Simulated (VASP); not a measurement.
# BeB (R3m) in VASP: a series of runs

Aim: see how the results for BeB move with the level of theory and the settings. Levels: PBE, PBEsol. Tasks: relaxation of cell and atoms, relaxation of the atoms.

Everything below comes from runs of VASP 6.6.1. Logs are shortened: lines on timing, memory, paths and dates and some standing lists are left out, and cuts for length are marked.

## 1. The crystal as given

It takes space group R3m (No. 160, trigonal). Conventional cell: a = 2.712 Å, b = 2.712 Å, c = 6.522 Å, α = 90.00°, β = 90.00°, γ = 120.00°. Be (site symmetry 3m) has 4 B at 1.65 to 1.67 Å as nearest neighbours. B (site symmetry 3m) is surrounded by 4 Be at 1.65 to 1.67 Å.

The cell was built by a generator and needn't be a form met in nature.

## 2. Relaxation of cell and atoms, PBE

File INCAR:

```
SYSTEM = BeB
PREC = Accurate ; ENCUT = 600
EDIFF = 1E-6 ; ISMEAR = 0
SIGMA = 0.05 ; LREAL = .FALSE.
LASPH = .TRUE. ; NELM = 80
ALGO = Normal ; ISIF = 3
LWAVE = .FALSE. ; LCHARG = .FALSE.
GGA = PE ; IBRION = 2
NSW = 60 ; EDIFFG = -0.005
```

File KPOINTS:

```
regular mesh
0
G
  12 12 12
  0 0 0
```

File POSCAR:

```
BeB
1.0
    1.3560420100      0.7829112200      2.1738357700
   -1.3560420100      0.7829112200      2.1738357700
    0.0000000000     -1.5658224400      2.1738357700
Be B
1 1
Direct
    0.7556926600      0.7556926600      0.7556926600
    0.0113060300      0.0113060300      0.0113060300
```

Potentials or basis: VASP PAW PBE potentials, release 64 (Be, B).

On the command line:

```sh
> cat potpaw_PBE.64/Be/POTCAR potpaw_PBE.64/B/POTCAR > POTCAR
> mpirun -np 1 vasp_std > vasp.out
```

OUTCAR:

```text
SYSTEM = BeB
   PREC = Accurate
   ENCUT = 600
   EDIFF = 1E-6
   ISMEAR = 0
   LREAL = .FALSE.
   LASPH = .TRUE.
   NELM = 80
   ISIF = 3
   GGA = PE
   IBRION = 2
   NSW = 60
   EDIFFG = -0.005

 ion  position               nearest neighbor table
   1  0.756  0.756  0.756-   2 1.65   2 1.65   2 1.65   2 1.67
   2  0.011  0.011  0.011-   1 1.65   1 1.65   1 1.65   1 1.67

  LATTYP: Found a trigonal (rhomboedric) cell.
 ALAT       =     2.6790598848
 COS(alpha) =     0.4875972628

  Lattice vectors:

 A1 = (   1.3560420100,   0.7829112200,   2.1738357700)
 A2 = (  -1.3560420100,   0.7829112200,   2.1738357700)
 A3 = (   0.0000000000,  -1.5658224400,   2.1738357700)

Analysis of symmetry for initial positions (statically):
=====================================================================
 Subroutine PRICEL returns:
 Original cell was already a primitive cell.

 Routine SETGRP: Setting up the symmetry group for a
 trigonal (rhombohedral) supercell.

 Subroutine GETGRP returns: Found  6 space group operations
 (whereof  6 operations were pure point group operations)
 out of a pool of 12 trial point group operations.

The static configuration has the point symmetry C_3v.

Analysis of symmetry for dynamics (positions and initial velocities):
=====================================================================
 Subroutine PRICEL returns:
 Original cell was already a primitive cell.

 Routine SETGRP: Setting up the symmetry group for a
 trigonal (rhombohedral) supercell.

 Subroutine GETGRP returns: Found  6 space group operations
 (whereof  6 operations were pure point group operations)
 out of a pool of 12 trial point group operations.

The dynamic configuration has the point symmetry C_3v.

 Subroutine INISYM returns: Found  6 space group operations
 (whereof  6 operations are pure point group operations),
 and found     1 'primitive' translations

----------------------------------------------------------------------------------------

                                     Primitive cell

  volume of cell :      13.8473

  direct lattice vectors                    reciprocal lattice vectors
     1.356042010  0.782911220  2.173835770     0.368720140  0.212880672  0.153338784
    -1.356042010  0.782911220  2.173835770    -0.368720140  0.212880672  0.153338784
     0.000000000 -1.565822440  2.173835770     0.000000000 -0.425761344  0.153338784

  length of vectors
     2.679059885  2.679059885  2.679059885     0.452532325  0.452532325  0.452532325

  position of ions in fractional coordinates (direct lattice)
     0.755692660  0.755692660  0.755692660
[... 103 lines left out ...]
   GGA     = PE    functional components
   LHFCALC =     F    Hartree Fock is set to
   AEXX    =    0.0000 exact exchange contribution
   IVDW    =     0    specifies the selected vdW correction
   LEPSILON=     F    determine dielectric tensor
   LRPA    =     F    only Hartree local field effects (RPA)
 conjugate gradient relaxation of ions
 non-spin polarized calculation
 Gauss-broadening in eV      SIGMA  =   0.05
  energy-cutoff  :      600.00
  volume of cell :       13.85
 maximum number of plane-waves:       486
 NGX is ok and might be reduce to    24
   NGX = 11   NGY = 11   NGZ = 11

--------------------------------------- Ionic step        1  -------------------------------------------

 number of electron       5.0000000 magnetization

 Free energy of the ion-electron system (eV)
  ---------------------------------------------------
  ext. energy  EPLUGINS =         0.00000000
  ---------------------------------------------------
  free energy    TOTEN  =        -5.67870947 eV

  energy without entropy =       -5.67740414  energy(sigma->0) =       -5.67805680

------------------------ aborting loop because EDIFF is reached ----------------------------------------

  FORCE on cell =-STRESS in cart. coord.  units (eV):
  Direction    XX          YY          ZZ          XY          YZ          ZX
  --------------------------------------------------------------------------------------
  -------------------------------------------------------------------------------------
  Total        8.5235831      8.5235831      6.3866571      0.0000000      0.0000000      0.0000000
  in kB      986.2094022    986.2094035    738.9593373      0.0000000      0.0000000      0.0000000
  external PRESSURE =     903.7927143 kB  Pullay stress =       0.0000000 kB
[... 89 lines left out ...]
  FREE ENERGIE OF THE ION-ELECTRON SYSTEM (eV)
  ---------------------------------------------------
  free  energy   TOTEN  =        -7.3514144448 eV

  energy  without entropy=       -7.3494185338  energy(sigma->0) =       -7.35041649

 E-fermi :   3.6446     XC(G=0):  -9.9717

 val. band max:        3.6391414237   @ k =  -0.2500   0.5000   0.2500
 cond. band min:       3.6461268797   @ k =   0.5000   0.5000   0.4167
 fundamental gap:      0.0069854560
 Fermi energy:         3.6446360811

 k-point     1 :       0.0000    0.0000    0.0000
  band No.  band energies     occupation
      1      -7.1312      2.00000
      2       5.7290      0.00000
      3       5.7290      0.00000
      4       8.2344      0.00000
      5      11.9830      0.00000
      6      12.3273      0.00000
[... 199 lines left out ...]
 k-point    24 :      -0.4167    0.1667    0.0000
  band No.  band energies     occupation
      1      -3.8576      2.00000
      2      -1.2181      2.00000
      3       4.5161      0.00000
      4       7.6963      0.00000
      5      11.5184      0.00000
      6      13.7512      0.00000

 [... further k-points ...]

[... ionic steps 4 to 25 ...]

--------------------------------------- Ionic step       26  -------------------------------------------

 number of electron       5.0000000 magnetization

------------------------ aborting loop because EDIFF is reached ----------------------------------------
[... 67 lines left out ...]
--------------------------------------- Ionic step       28  -------------------------------------------

 number of electron       5.0000000 magnetization

 Free energy of the ion-electron system (eV)
  ---------------------------------------------------
  ext. energy  EPLUGINS =         0.00000000
  ---------------------------------------------------
  free energy    TOTEN  =        -9.08508666 eV

  energy without entropy =       -9.08488467  energy(sigma->0) =       -9.08498567

 E-fermi :   8.5582     XC(G=0): -11.6941

 val. band max:        8.5196899564   @ k =  -0.2500   0.1667   0.1667
 cond. band min:       8.8082079354   @ k =   0.4167   0.2500   0.2500
 fundamental gap:      0.2885179789
 Fermi energy:         8.5581679657

 k-point     1 :       0.0000    0.0000    0.0000
  band No.  band energies     occupation
      1      -6.5310      2.00000
      2      10.9894      0.00000
      3      10.9969      0.00000
      4      10.9969      0.00000
      5      19.1412      0.00000
      6      19.1412      0.00000
[... 236 lines left out ...]
  FREE ENERGIE OF THE ION-ELECTRON SYSTEM (eV)
  ---------------------------------------------------
  free  energy   TOTEN  =        -9.0850866641 eV

  energy  without entropy=       -9.0848846707  energy(sigma->0) =       -9.08498567

 reached required accuracy - stopping structural energy minimisation
```

OSZICAR:

```text
N       E                     dE             d eps       ncg     rms          rms(c)
DAV:   1     0.392625554515E+01    0.39263E+01   -0.24451E+03  2268   0.747E+02
DAV:   2    -0.588095913127E+01   -0.98072E+01   -0.91958E+01  3372   0.103E+02
DAV:   3    -0.596160875174E+01   -0.80650E-01   -0.78857E-01  2742   0.937E+00
[... 196 lines left out ...]
  27 F= -.90850698E+01 E0= -.90849696E+01  d E =-.408722E-03
       N       E                     dE             d eps       ncg     rms          rms(c)
DAV:   1    -0.908508852842E+01   -0.18830E-04   -0.41064E-04  3570   0.156E-01    0.103E-02
DAV:   2    -0.908508740710E+01    0.11213E-05   -0.21642E-06  2586   0.158E-02    0.611E-03
DAV:   3    -0.908508666408E+01    0.74303E-06   -0.80512E-07  2208   0.633E-03
  28 F= -.90850867E+01 E0= -.90849857E+01  d E =-.168602E-04
```

Wall time 1.7 min (1 thread of Intel Xeon 6975P-C (Granite Rapids), shared host); peak memory 0.14 GiB.

What came out:

```
Free energy                            : -9.0851 eV
Relaxed volume                         : 6.89 Å³/atom
Relaxed cell                           : a = 2.397 Å, b = 2.397 Å, c = 2.397 Å, α = 90.02°, β = 90.02°, γ = 90.02°
Space group after relaxing (to 0.05 Å) : Pm-3m (No. 221)
Energy gained by relaxing              : 1703.2 meV/atom
Ionic steps                            : 28
Pressure after relaxing                : 0.0 GPa
Band gap on the k mesh                 : none (metal or under the smearing width)
```

Stress tensor (GPa, compression positive):
```
-0.05  0.00  0.00
 0.00 -0.05  0.00
 0.00  0.00  0.11
```

The path:
```
step  energy change (eV)  largest force (eV/Å)  pressure (GPa)  volume (Å³)
   1              0.0000                0.0328           90.38        13.85
   2             -1.6604                0.4531           -3.96        23.23
   3             -1.6727                0.4787            0.65        21.92
   4             -1.6734                0.4750           -0.35        22.17
   5             -1.7037                0.4192           -0.91        22.18
   6             -1.8054                0.3167           -2.67        22.19
   7             -2.0418                0.2658           -8.10        22.13
   8             -2.4512                0.0439          -22.80        21.65
   9             -2.5020                0.1315          -25.96        21.44
  10             -2.5062                0.1355          -26.10        21.41
  11             -2.5183                0.1467          -26.50        21.32
  12             -2.5402                0.1605          -27.26        21.15
  13             -2.5742                0.1774          -28.33        20.80
  14             -2.6255                0.1485          -29.76        20.05
  15             -2.8595                0.2347          -27.03        18.41
  16             -2.9353                0.2180          -26.19        17.99
  17             -3.1379                0.1671          -22.66        16.78
  18             -3.3778                0.0658           -7.53        14.50
  19             -3.3879                0.0361           -0.11        13.83
  20             -3.3888                0.0420           -1.70        13.96
  21             -3.3943                0.0537           -1.29        13.92
  22             -3.4039                0.0874            0.16        13.77
  23             -3.4046                0.0994            0.81        13.72
  24             -3.4053                0.0811            0.33        13.75
  25             -3.4060                0.0371           -0.75        13.84
  26             -3.4063                0.0162           -0.28        13.80
  27             -3.4064                0.0004            0.09        13.77
  28             -3.4064                0.0007            0.01        13.78
```

Final structure:
```
Be B
1.0
     1.69532    0.97879    1.38363
    -1.69532    0.97879    1.38363
     0.00000   -1.95758    1.38363
Be B
1 1
Direct
  0.63352 0.63352 0.63352
  0.13348 0.13348 0.13348
```

Levels at points of the mesh, in eV from the Fermi level:
```tsv
k point	band 1	band 2	band 3	band 4	band 5	band 6
(0.00, 0.00, 0.00)	-15.09	2.43	2.44	2.44	10.58	10.58
(0.50, 0.00, 0.00)	-10.87	-9.09	6.37	6.37	10.57	10.58
(0.50, 0.50, 0.00)	-6.74	-6.74	-4.11	1.06	8.41	13.89
(0.50, 0.50, 0.50)	-1.65	-1.65	-1.64	0.87	0.87	0.88
```

## 3. Relaxation of the atoms, PBEsol

File INCAR:

```
PREC = Accurate ; ENCUT = 520
EDIFF = 1E-6 ; ISMEAR = 0
SIGMA = 0.05 ; LREAL = False
LASPH = True ; NELM = 100
ALGO = Fast ; ISIF = 2
LWAVE = False ; LCHARG = False
GGA = PS ; IBRION = 2
NSW = 40 ; EDIFFG = -0.01
```

File KPOINTS:

```
regular mesh
0
Gamma
  12 12 12
```

POSCAR is that of step 2.

Potentials or basis: VASP PAW PBE potentials, release 64 (Be, B).

On the command line:

```sh
> cat potpaw_PBE.64/Be/POTCAR potpaw_PBE.64/B/POTCAR > POTCAR
> mpirun -np 1 vasp_std > vasp.out
```

Wall time 13 s (1 thread of Intel Xeon 6975P-C (Granite Rapids), shared host); peak memory 0.12 GiB.

The run converged. Its results:

- Free energy: -6.2185 eV
- Energy gained by relaxing: 0.0 meV/atom
- Ionic steps: 3
- Pressure after relaxing: 87.9 GPa
- Band gap on the k mesh: none (metal or under the smearing width)

Stress tensor (GPa, compression positive):
```
96.71  0.00  0.00
 0.00 96.71  0.00
 0.00  0.00 70.42
```

Final structure:
```cif
data_structure
_symmetry_space_group_name_H-M 'P 1'
_symmetry_Int_Tables_number 1
_cell_length_a 2.6791
_cell_length_b 2.6791
_cell_length_c 2.6791
_cell_angle_alpha 60.817
_cell_angle_beta 60.817
_cell_angle_gamma 60.817
_cell_volume 13.85
loop_
_atom_site_label
_atom_site_type_symbol
_atom_site_fract_x
_atom_site_fract_y
_atom_site_fract_z
_atom_site_occupancy
Be1 Be 0.75554 0.75554 0.75554 1
B1 B 0.01146 0.01146 0.01146 1
```

Levels at points of the mesh, in eV from the Fermi level:
| k point | band 1 | band 2 | band 3 | band 4 | band 5 |
| --- | --- | --- | --- | --- | --- |
| (0.00, 0.00, 0.00) | -12.58 | 5.42 | 5.42 | 6.07 | 11.27 |
| (0.50, 0.00, 0.00) | -7.85 | -6.00 | 3.06 | 3.49 | 12.52 |
| (0.50, 0.50, 0.00) | -5.80 | -4.16 | -0.73 | -0.30 | 7.76 |
| (0.50, 0.50, 0.50) | -7.65 | -5.77 | 2.97 | 2.97 | 12.24 |

Caveat: the pressure on the cell as given is tens of GPa; the PAW data sets were made with another functional, which shifts forces and pressure a little.

## 4. For comparison

An earlier run on the cell as given: functional PBE; potentials or basis VASP PAW PBE potentials, release 64 (Be, B); cutoff 520 eV; k mesh 12 × 12 × 12; occupations fermi-dirac, width 0.05 eV; no spin polarisation.

* Pressure: 90.4 GPa
* Largest force: 0.017 eV/Å
* Band gap on the k mesh: none (metal or under the smearing width)

## 5. The runs side by side

```csv
task,level,cell,cutoff (eV),smearing,gap on the mesh (eV),pressure (GPa)
relaxation of cell and atoms,PBE,relaxed,600,gaussian 0.05 eV,none,0.0
relaxation of the atoms,PBEsol,atoms relaxed,520,gaussian 0.05 eV,none,87.9
single point,PBE,as given,520,fermi-dirac 0.05 eV,none,90.4
```

Alike in all rows: potentials or basis VASP PAW PBE potentials, release 64 (Be, B); no spin polarisation; k mesh 12 × 12 × 12.

Caveats: the pressure on the cell as given is tens of GPa (some runs); the PAW data sets were made with another functional, which shifts forces and pressure a little (some runs).

Total energies depend on the potentials used, so only differences within one code and one set of settings carry meaning.
